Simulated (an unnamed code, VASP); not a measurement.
Two plane-wave programs on RbN

```
Rb N
1.0
     0.00000    2.80495    2.80495
     2.80495    0.00000    2.80495
     2.80495    2.80495    0.00000
Rb N
1 1
Cartesian
  2.8050 2.8050 2.8050
  0.0000 0.0000 0.0000
```

The cell was built by a generator and needn't be a form met in nature.

Alike in both runs: task single point; functional r2SCAN; k mesh 10 × 10 × 10; no spin polarisation.

|  | VASP | unnamed code |
| --- | --- | --- |
| version | VASP 6.6.1 | unnamed code |
| potentials or method | VASP PAW PBE potentials, release 64 (Rb_sv, N) | PAW plane waves |
| plane-wave cutoff (eV) | 520 | 500 |
| occupations | fermi-dirac, width 0.1 eV | fermi-dirac |
| valence electrons in the cell | 14 | 14 |

```tsv
	VASP	unnamed code	unnamed code less VASP
pressure (GPa)	3.0	2.9	-0.10
```

Caveats: the PAW data sets were made with another functional, which shifts forces and pressure a little (VASP).
